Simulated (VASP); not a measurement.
A convergence study with VASP on CdF₂ (fluorite): a few settings are varied, all else stays as given below, so the limit is that of these other settings. The cell's lengths are 1 % over those of the tabulated start and one atom is moved, so it is off equilibrium.

```yaml
crystal:
  lattice:
    - [0.00000, 2.72195, 2.72195]
    - [2.72195, 0.00000, 2.72195]
    - [2.72195, 2.72195, 0.00000]
  atoms:
    - { symbol: Cd, position: [0.00000, 0.00000, 0.00000] }
    - { symbol: F, position: [0.25000, 0.25000, 0.25000] }
    - { symbol: F, position: [0.73887, 0.76113, 0.76113] }
```

These are PBE GGA, VASP's PBE PAW potentials (set 64) (plane waves; VASP 6.6.1) values and carry that method's errors. The last row used: 700 eV cut-off, 6×6×6 Γ-centred mesh, Gaussian smearing of 0.050 eV, potentials Cd F.

| setting | E (eV/atom) | pressure (GPa) | largest force (eV/Å) | electronic steps |
|---|---|---|---|---|
| ALGO = Normal, EDIFF = 1E-2 | -3.6318 | 2.10 | 0.267 | 10 |
| ALGO = Normal, EDIFF = 1E-3 | -3.6318 | 2.16 | 0.267 | 10 |
| ALGO = Normal, EDIFF = 1E-4 | -3.6318 | 1.93 | 0.267 | 11 |
| ALGO = Normal, EDIFF = 1E-5 | -3.6319 | 2.56 | 0.267 | 13 |
| ALGO = Normal, EDIFF = 1E-6 | -3.6319 | 2.56 | 0.267 | 14 |
| ALGO = Normal, EDIFF = 1E-8 | -3.6319 | 2.54 | 0.267 | 17 |
| ALGO = Normal, EDIFF = 1E-9 | -3.6319 | 2.54 | 0.267 | 18 |
| ALGO = Fast, EDIFF = 1E-2 | -3.6317 | 3.89 | 0.268 | 9 |
| ALGO = Fast, EDIFF = 1E-3 | -3.6317 | 3.92 | 0.268 | 9 |
| ALGO = Fast, EDIFF = 1E-4 | -3.6319 | 2.65 | 0.267 | 12 |
| ALGO = Fast, EDIFF = 1E-5 | -3.6319 | 2.63 | 0.267 | 12 |
| ALGO = Fast, EDIFF = 1E-6 | -3.6319 | 2.50 | 0.267 | 13 |
| ALGO = Fast, EDIFF = 1E-7 | -3.6319 | 2.55 | 0.267 | 15 |
| ALGO = Fast, EDIFF = 1E-8 | -3.6319 | 2.55 | 0.267 | 16 |
| ALGO = Fast, EDIFF = 1E-9 | -3.6319 | 2.54 | 0.267 | 17 |
| ALGO = All, EDIFF = 1E-2 | -3.6318 | 2.45 | 0.265 | 11 |
| ALGO = All, EDIFF = 1E-3 | -3.6318 | 2.64 | 0.266 | 12 |
| ALGO = All, EDIFF = 1E-4 | -3.6319 | 2.53 | 0.267 | 13 |
| ALGO = All, EDIFF = 1E-5 | -3.6319 | 2.55 | 0.267 | 14 |
| ALGO = All, EDIFF = 1E-6 | -3.6319 | 2.55 | 0.267 | 15 |
| ALGO = All, EDIFF = 1E-7 | -3.6319 | 2.54 | 0.267 | 16 |
| ALGO = All, EDIFF = 1E-8 | -3.6319 | 2.54 | 0.267 | 18 |
| ALGO = All, EDIFF = 1E-9 | -3.6319 | 2.54 | 0.267 | 18 |

Left out are rungs that failed or repeat a setting and relaxations that didn't move; long series are thinned to 24 rows.

The compound is CdF2 in the fluorite structure. The cell was not relaxed at this level, it is distorted from the ideal structure.
